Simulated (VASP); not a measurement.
```
CELL_PARAMETERS angstrom
      0.00000     3.33000     3.33000
      3.33000     0.00000     3.33000
      3.33000     3.33000     0.00000
ATOMIC_POSITIONS crystal
  Sr 0.00000 0.00000 0.00000
  Te 0.50000 0.50000 0.50000
```

Computed with G0W0 on PBE orbitals, VASP's PBE PAW potentials (set 64) (plane waves; VASP). Run with PREC = Normal, 500 eV cut-off, 4×4×4 Γ-centred mesh, Gaussian smearing of 0.010 eV, potentials Sr_sv_GW Te_GW.

The mesh is coarse and the basis finite, so the quasiparticle values are not converged.

NBANDS = 64, ENCUTGW = 150 eV, NOMEGA = 64. The PBE levels (eV) that the step starts from are:

```json
[
 {"state": "k1 (0.00, 0.00, 0.00), band 5", "KS energy": "-6.40", "filling": "2"},
 {"state": "k1 (0.00, 0.00, 0.00), band 6", "KS energy": "3.56", "filling": "2"},
 {"state": "k1 (0.00, 0.00, 0.00), band 7", "KS energy": "3.56", "filling": "2"},
 {"state": "k1 (0.00, 0.00, 0.00), band 8", "KS energy": "3.56", "filling": "2"},
 {"state": "k1 (0.00, 0.00, 0.00), band 9", "KS energy": "6.42", "filling": "0"},
 {"state": "k1 (0.00, 0.00, 0.00), band 10", "KS energy": "6.85", "filling": "0"},
 {"state": "k1 (0.00, 0.00, 0.00), band 11", "KS energy": "6.85", "filling": "0"},
 {"state": "k1 (0.00, 0.00, 0.00), band 12", "KS energy": "6.85", "filling": "0"},
 {"state": "k6 (-0.25, 0.25, 0.00), band 5", "KS energy": "-5.87", "filling": "2"},
 {"state": "k6 (-0.25, 0.25, 0.00), band 6", "KS energy": "1.26", "filling": "2"},
 {"state": "k6 (-0.25, 0.25, 0.00), band 7", "KS energy": "2.36", "filling": "2"},
 {"state": "k6 (-0.25, 0.25, 0.00), band 8", "KS energy": "2.52", "filling": "2"},
 {"state": "k6 (-0.25, 0.25, 0.00), band 9", "KS energy": "7.84", "filling": "0"},
 {"state": "k6 (-0.25, 0.25, 0.00), band 10", "KS energy": "8.06", "filling": "0"},
 {"state": "k6 (-0.25, 0.25, 0.00), band 11", "KS energy": "8.15", "filling": "0"},
 {"state": "k6 (-0.25, 0.25, 0.00), band 12", "KS energy": "8.49", "filling": "0"},
 {"state": "k7 (0.50, 0.50, 0.00), band 5", "KS energy": "-5.95", "filling": "2"},
 {"state": "k7 (0.50, 0.50, 0.00), band 6", "KS energy": "1.59", "filling": "2"},
 {"state": "k7 (0.50, 0.50, 0.00), band 7", "KS energy": "2.83", "filling": "2"},
 {"state": "k7 (0.50, 0.50, 0.00), band 8", "KS energy": "2.83", "filling": "2"},
 {"state": "k7 (0.50, 0.50, 0.00), band 9", "KS energy": "5.27", "filling": "0"},
 {"state": "k7 (0.50, 0.50, 0.00), band 10", "KS energy": "7.47", "filling": "0"},
 {"state": "k7 (0.50, 0.50, 0.00), band 11", "KS energy": "8.40", "filling": "0"},
 {"state": "k7 (0.50, 0.50, 0.00), band 12", "KS energy": "9.70", "filling": "0"}
]
```

Problem. Give the quasiparticle energies and renormalisation factors Z.

Solution. 
```tsv
state	QP energy (eV)	Z
k1 (0.00, 0.00, 0.00), band 5	-6.97	0.70
k1 (0.00, 0.00, 0.00), band 6	3.06	0.77
k1 (0.00, 0.00, 0.00), band 7	3.06	0.77
k1 (0.00, 0.00, 0.00), band 8	3.06	0.77
k1 (0.00, 0.00, 0.00), band 9	7.01	0.79
k1 (0.00, 0.00, 0.00), band 10	7.60	0.77
k1 (0.00, 0.00, 0.00), band 11	7.60	0.77
k1 (0.00, 0.00, 0.00), band 12	7.60	0.77
k6 (-0.25, 0.25, 0.00), band 5	-6.36	0.72
k6 (-0.25, 0.25, 0.00), band 6	0.56	0.74
k6 (-0.25, 0.25, 0.00), band 7	1.72	0.76
k6 (-0.25, 0.25, 0.00), band 8	1.97	0.75
k6 (-0.25, 0.25, 0.00), band 9	8.55	0.77
k6 (-0.25, 0.25, 0.00), band 10	8.96	0.76
k6 (-0.25, 0.25, 0.00), band 11	9.12	0.77
k6 (-0.25, 0.25, 0.00), band 12	9.16	0.76
k7 (0.50, 0.50, 0.00), band 5	-6.42	0.70
k7 (0.50, 0.50, 0.00), band 6	0.85	0.74
k7 (0.50, 0.50, 0.00), band 7	2.22	0.76
k7 (0.50, 0.50, 0.00), band 8	2.22	0.76
k7 (0.50, 0.50, 0.00), band 9	5.74	0.78
k7 (0.50, 0.50, 0.00), band 10	8.02	0.78
k7 (0.50, 0.50, 0.00), band 11	9.60	0.76
k7 (0.50, 0.50, 0.00), band 12	11.11	0.75
```
On the mesh the gap opens from 1.70 to 2.69 eV.

The compound is SrTe in the rock salt structure. The cell was not relaxed at this level.
